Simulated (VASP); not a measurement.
# LiH4ClO2 (P-1) in VASP: single point with PBEsol

Aim: the single point of LiH4ClO2 with PBEsol.

All numbers are computed with VASP 6.6.1; they aren't measurements. Logs are shortened: lines on timing, memory, paths and dates and some standing lists are left out, and cuts for length are marked.

**1. The crystal as given**

The typed cell holds 16 atoms: a = 5.111 Å, b = 6.412 Å, c = 6.532 Å, α = 61.90°, β = 80.72°, γ = 67.02°.

The cell was built by a generator and needn't be a form met in nature.

**2. Single point, PBEsol**

Input file INCAR:

```
PREC = Accurate ; ENCUT = 520
EDIFF = 1E-6 ; ISMEAR = -1
SIGMA = 0.0279 ; LREAL = Auto
LASPH = True ; NELM = 80
ALGO = Fast ; ISIF = 2
LWAVE = False ; LCHARG = True
GGA = PS ; LELF = True
LVHAR = True ; NBANDS = 40
```

Input file KPOINTS:

```
Automatic mesh
0
Gamma
  4 4 3
  0.5 0.5 0
```

Input file POSCAR:

```
LiH4ClO2
1.0
    5.1111840000      0.0000000000      0.0000000000
    2.5032810000      5.9030990000      0.0000000000
    1.0533310000      2.8951190000      5.7597250000
Cl Li O H
2 2 4 8
Direct
    0.2530900000      0.1325200000      0.2233800000
    0.7469100000      0.8674800000      0.7766200000
    0.2970000000      0.4060000000      0.4800000000
    0.7030000000      0.5940000000      0.5200000000
    0.9850000000      0.7067000000      0.3080000000
    0.0150000000      0.2933000000      0.6920000000
    0.6060000000      0.4825000000      0.3072000000
    0.3940000000      0.5175000000      0.6928000000
    0.9791610000      0.7105540000      0.1678610000
    0.0208390000      0.2894460000      0.8321390000
    0.0718010000      0.8146800000      0.2871680000
    0.9281990000      0.1853200000      0.7128320000
    0.5646610000      0.6289100000      0.1726180000
    0.4353390000      0.3710900000      0.8273820000
    0.7270900000      0.3631560000      0.2638870000
    0.2729100000      0.6368440000      0.7361130000
```

Potentials or basis: VASP PAW PBE potentials, release 64 (Cl, Li_sv, O, H).

Run with:

```sh
cat potpaw_PBE.64/Cl/POTCAR potpaw_PBE.64/Li_sv/POTCAR potpaw_PBE.64/O/POTCAR potpaw_PBE.64/H/POTCAR > POTCAR
mpirun -np 1 vasp_std > vasp.out
```

OUTCAR:

```text
PREC = Accurate
   ENCUT = 520
   EDIFF = 1E-6
   ISMEAR = -1
   LREAL = Auto
   LASPH = True
   NELM = 80
   ISIF = 2
   GGA = PS

 ion  position               nearest neighbor table
   1  0.253  0.133  0.223-
   2  0.747  0.867  0.777-
   3  0.297  0.406  0.480-   7 1.88   5 1.91   6 1.93   8 2.03
   4  0.703  0.594  0.520-   8 1.88   6 1.91   5 1.93   7 2.03
   5  0.985  0.707  0.308-  11 0.91   9 0.91   3 1.91   4 1.93
   6  0.015  0.293  0.692-  12 0.91  10 0.91   4 1.91   3 1.93
   7  0.606  0.483  0.307-  13 0.91  15 0.91   3 1.88   4 2.03
   8  0.394  0.517  0.693-  14 0.91  16 0.91   4 1.88   3 2.03
   9  0.979  0.711  0.168-   5 0.91
  10  0.021  0.289  0.832-   6 0.91
  11  0.072  0.815  0.287-   5 0.91
  12  0.928  0.185  0.713-   6 0.91
  13  0.565  0.629  0.173-   7 0.91
  14  0.435  0.371  0.827-   8 0.91
  15  0.727  0.363  0.264-   7 0.91
  16  0.273  0.637  0.736-   8 0.91

  LATTYP: Found a triclinic cell.
 ALAT       =    12.4505170617
 B/A-ratio  =     0.5183323449
 C/A-ratio  =     0.9258112193
 COS(alpha) =     0.0049485399
 COS(beta)  =     0.4738157443
 COS(gamma) =     0.8627360684

  Lattice vectors:

 A1 = (   6.6657560000,  -8.7982180000,  -5.7597250000)
 A2 = (   2.6079030000,  -5.9030990000,   0.0000000000)
 A3 = (   0.3966190000,   0.1128610000, -11.5194500000)

Analysis of symmetry for initial positions (statically):
=====================================================================
 Subroutine PRICEL returns:
 Original cell was already a primitive cell.

 Routine SETGRP: Setting up the symmetry group for a
 triclinic supercell.

 Subroutine GETGRP returns: Found  2 space group operations
 (whereof  2 operations were pure point group operations)
 out of a pool of  2 trial point group operations.

The static configuration has the point symmetry S_2 .

Analysis of symmetry for dynamics (positions and initial velocities):
=====================================================================
 Subroutine PRICEL returns:
 Original cell was already a primitive cell.

 Routine SETGRP: Setting up the symmetry group for a
 triclinic supercell.

 Subroutine GETGRP returns: Found  2 space group operations
 (whereof  2 operations were pure point group operations)
 out of a pool of  2 trial point group operations.

The dynamic configuration has the point symmetry S_2 .

 Subroutine INISYM returns: Found  2 space group operations
 (whereof  2 operations are pure point group operations),
 and found     1 'primitive' translations

----------------------------------------------------------------------------------------

                                     Primitive cell

  volume of cell :     173.7814

  direct lattice vectors                    reciprocal lattice vectors
     5.111184000  0.000000000  0.000000000     0.195649384 -0.082967503  0.005923414
     2.503281000  5.903099000  0.000000000     0.000000000  0.169402546 -0.085149991
     1.053331000  2.895119000  5.759725000     0.000000000  0.000000000  0.173619400

  length of vectors
     5.111184000  6.411941482  6.531895000     0.212596742  0.189598902  0.173619400

  position of ions in fractional coordinates (direct lattice)
     0.253090000  0.132520000  0.223380000
     0.746910000  0.867480000  0.776620000
     0.297000000  0.406000000  0.480000000
     0.703000000  0.594000000  0.520000000
     0.985000000  0.706700000  0.308000000
     0.015000000  0.293300000  0.692000000
[... 8 lines left out ...]
     0.727090000  0.363156000  0.263887000
     0.272910000  0.636844000  0.736113000

  ion indices of the primitive-cell ions
   primitive index   ion index
                 1           1
                 2           2
                 3           3
                 4           4
                 5           5
                 6           6
[... 8 lines left out ...]
                15          15
                16          16

----------------------------------------------------------------------------------------

 KPOINTS: Automatic mesh

Automatic generation of k-mesh.
 Grid dimensions read from file:
 generate k-points for:    4    4    3

 Generating k-lattice:

  Cartesian coordinates                     Fractional coordinates (reciprocal lattice)
     0.048912346 -0.020741876  0.001480853     0.250000000 -0.000000000 -0.000000000
     0.000000000  0.042350637 -0.021287498     0.000000000  0.250000000  0.000000000
     0.000000000  0.000000000  0.057873133     0.000000000  0.000000000  0.333333333

  Length of vectors
     0.053149186  0.047399725  0.057873133

  Shift w.r.t. Gamma in fractional coordinates (k-lattice)
     0.500000000  0.500000000  0.000000000

 Subroutine IBZKPT returns following result:
 ===========================================

 Found     24 irreducible k-points:

 Following reciprocal coordinates:
            Coordinates               Weight
  0.125000  0.125000  0.000000      2.000000
  0.375000  0.125000 -0.000000      2.000000
 -0.375000  0.125000  0.000000      2.000000
 -0.125000  0.125000  0.000000      2.000000
  0.125000  0.375000  0.000000      2.000000
  0.375000  0.375000  0.000000      2.000000
[... 16 lines left out ...]
 -0.375000 -0.125000  0.333333      2.000000
 -0.125000 -0.125000  0.333333      2.000000
   k-points           NKPTS =     24   k-points in BZ     NKDIM =     24   number of bands    NBANDS=     40
   number of dos      NEDOS =    301   number of ions     NIONS =     16
   total plane-waves  NPLWV =  96000
   dimension x,y,z NGX =    40 NGY =   48 NGZ =   50
   dimension x,y,z NGXF=    80 NGYF=   96 NGZF=  100
   ions per type =               2   2   4   8
   NGX,Y,Z   is equivalent  to a cutoff of  13.01, 12.45, 12.73 a.u.
   NGXF,Y,Z  is equivalent  to a cutoff of  26.02, 24.89, 25.45 a.u.
 SYSTEM =  unknown system
   PREC   = accura    normal or accurate (medium, high low for compatibility)
   ISTART =      0    job   : 0-new  1-cont  2-samecut
   ICHARG =      2    charge: 1-file 2-atom 10-const
   ISPIN  =      1    spin polarized calculation?
   LNONCOLLINEAR =      F non collinear calculations
   LSORBIT =      F    spin-orbit coupling
   LASPH  =      T    aspherical Exc in radial PAW
   ENCUT  =  520.0 eV  38.22 Ry    6.18 a.u.   9.50 11.92 12.14*2*pi/ulx,y,z
   NELM   =     80;   NELMIN=  2; NELMDL= -5     # of ELM steps
   EDIFF  = 0.1E-05   stopping-criterion for ELM
   LREAL  =      T    real-space projection
   EDIFFG = 0.1E-04   stopping-criterion for IOM
   NSW    =      0    number of steps for IOM
   IBRION =     -1    ionic relax: 0-MD 1-quasi-New 2-CG
   NFREE  =      0    steps in history (QN), initial steepest desc. (CG)
   ISIF   =      2    stress and relaxation
   ISYM   =      2    0-nonsym 1-usesym 2-fastsym
   POTIM  = 0.5000    time-step for ionic-motion
   TEBEG  =    0.0;   TEEND  =   0.0 temperature during run
   PSTRESS=    0.0 pullay stress
   NELECT =      52.0000    total number of electrons
   NUPDOWN=      -1.0000    fix difference up-down
   EMIN   =  10.00;   EMAX   =-10.00  energy-range for DOS
   EFERMI =   0.00;   METHOD = LEGACY
   ISMEAR =    -1;   SIGMA  =   0.03  broadening in eV -4-tet -1-fermi 0-gaus
   EFERMI_NEDOS =   21; number of points for ismear=-14 and -15
   IALGO  =     68    algorithm
   IMIX   =      4    mixing-type and parameters
     AMIX     =   0.40;   BMIX     =  1.00
     AMIX_MAG =   1.60;   BMIX_MAG =  1.00
  volume/ion in A,a.u.               =      10.86        73.30
  Fermi-wavevector in a.u.,A,eV,Ry     =   1.094985  2.069222 16.313278  1.198992
  Thomas-Fermi vector in A             =   2.231300
   LORBIT       =      0    0 simple, 1 ext, 2 COOP (PROOUT), +10 PAW based schemes
   GGA     = PS    functional components
   LHFCALC =     F    Hartree Fock is set to
   AEXX    =    0.0000 exact exchange contribution
   IVDW    =     0    specifies the selected vdW correction
   LEPSILON=     F    determine dielectric tensor
   LRPA    =     F    only Hartree local field effects (RPA)
 non-spin polarized calculation
 RMM-DIIS sequential band-by-band and
  energy-cutoff  :      520.00
  volume of cell :      173.78
 maximum number of plane-waves:      4699
 NGX is ok and might be reduce to    40
   NGX = 19   NGY = 23   NGZ = 25

 number of electron      52.0000007 magnetization

 Free energy of the ion-electron system (eV)
  ---------------------------------------------------
  ext. energy  EPLUGINS =         0.00000000
  ---------------------------------------------------
  free energy    TOTEN  =       -73.07824239 eV

  energy without entropy =      -73.07824239  energy(sigma->0) =      -73.07824239

 E-fermi :  -0.5083     XC(G=0):  -8.0113

 val. band max:       -1.2617516809   @ k =  -0.1250   0.1250   0.0000
 cond. band min:       3.3062708970   @ k =   0.1250   0.1250   0.0000
 fundamental gap:      4.5680225779
 Fermi energy:        -0.5082549469

 k-point     1 :       0.1250    0.1250    0.0000
  band No.  band energies     occupation
      1     -43.6351      2.00000
      2     -43.6135      2.00000
      3     -22.3705      2.00000
      4     -22.2148      2.00000
      5     -22.0240      2.00000
      6     -21.9390      2.00000
[... 30 lines left out ...]
     37       9.3471      0.00000
     38       9.7379      0.00000

 k-point     2 :       0.3750    0.1250   -0.0000
  band No.  band energies     occupation
      1     -43.6289      2.00000
      2     -43.6197      2.00000
      3     -22.3125      2.00000
      4     -22.2031      2.00000
      5     -22.0678      2.00000
      6     -21.9689      2.00000
[... 30 lines left out ...]
     37       9.6791      0.00000
     38       9.8125      0.00000
[... 859 lines left out ...]
     37       9.4385      0.00000
     38       9.7964      0.00000

 k-point    24 :      -0.1250   -0.1250    0.3333
  band No.  band energies     occupation
      1     -43.6351      2.00000
      2     -43.6135      2.00000
      3     -22.3577      2.00000
      4     -22.2260      2.00000
      5     -22.0172      2.00000
      6     -21.9480      2.00000
[... 30 lines left out ...]
     37       9.2567      0.00000
     38       9.7049      0.00000
 [bands above 38 left out]

------------------------ aborting loop because EDIFF is reached ----------------------------------------

  FORCE on cell =-STRESS in cart. coord.  units (eV):
  Direction    XX          YY          ZZ          XY          YZ          ZX
  --------------------------------------------------------------------------------------
  -------------------------------------------------------------------------------------
  Total        6.8626240     13.0012923     14.0957827      1.2401650     -0.0254904     -0.7653337
  in kB       63.2699449    119.8653821    129.9560340     11.4336984     -0.2350083     -7.0559922
  external PRESSURE =     104.3637870 kB  Pullay stress =       0.0000000 kB

 VOLUME and BASIS-vectors are now :
 -----------------------------------------------------------------------------
  energy-cutoff  :      520.00
  volume of cell :      173.78
      direct lattice vectors                 reciprocal lattice vectors
     5.111184000  0.000000000  0.000000000     0.195649384 -0.082967503  0.005923414
     2.503281000  5.903099000  0.000000000     0.000000000  0.169402546 -0.085149991
     1.053331000  2.895119000  5.759725000     0.000000000  0.000000000  0.173619400

 POSITION                                       TOTAL-FORCE (eV/Angst)
 -----------------------------------------------------------------------------------
      1.86062      1.42899      1.28661        -0.216973     -0.081864     -0.197602
      6.80718      7.36923      4.47312         0.216973      0.081864      0.197602
      3.03995      3.78632      2.76467        -0.263910     -0.576523      0.388306
      5.62784      5.01190      2.99506         0.263910      0.576523     -0.388306
      7.12801      5.06342      1.77400        -2.090844     -1.041800      3.818451
      1.53979      3.73480      3.98573         2.090844      1.041800     -3.818451
[... 8 lines left out ...]
      4.90333      2.90773      1.51992         1.702112     -4.346689     -0.877042
      3.76446      5.89049      4.23981        -1.702112      4.346689      0.877042
 -----------------------------------------------------------------------------------
    total drift:                                0.000000      0.000000      0.000000

  FREE ENERGIE OF THE ION-ELECTRON SYSTEM (eV)
  ---------------------------------------------------
  free  energy   TOTEN  =       -73.0782423887 eV

  energy  without entropy=      -73.0782423887  energy(sigma->0) =      -73.07824239
```

Run time: 4.2 min. Hardware: 1 thread of Intel Xeon Platinum 8488C (Sapphire Rapids), shared host; peak memory 0.33 GiB.

What came out:

| Property | Result |
| --- | --- |
| Free energy | -73.0782 eV |
| Largest force | 4.947 eV/Å |
| Band gap on the k mesh | 4.57 eV, indirect (least direct gap 4.58 eV) |

Forces in eV/Å, atoms in the order of the input:
```
Cl  -0.217 -0.082 -0.198
Cl   0.217  0.082  0.198
Li  -0.264 -0.577  0.388
Li   0.264  0.577 -0.388
O   -2.091 -1.042  3.818
O    2.091  1.042 -3.818
O   -1.265  1.515  4.192
O    1.265 -1.515 -4.192
H   -1.167 -1.776 -4.208
H    1.167  1.776  4.208
H    3.351  3.590 -0.592
H   -3.351 -3.590  0.592
H    0.140  2.577 -4.079
H   -0.140 -2.577  4.079
H    1.702 -4.347 -0.877
H   -1.702  4.347  0.877
```

Caveat: the cutoff is under 1.25 times the usual one of these potentials, so pressure, stress and relaxed cells hold a basis-set (Pulay) error; the PAW data sets were made with another functional, which shifts forces and pressure a little. A k mesh can miss the band edges.
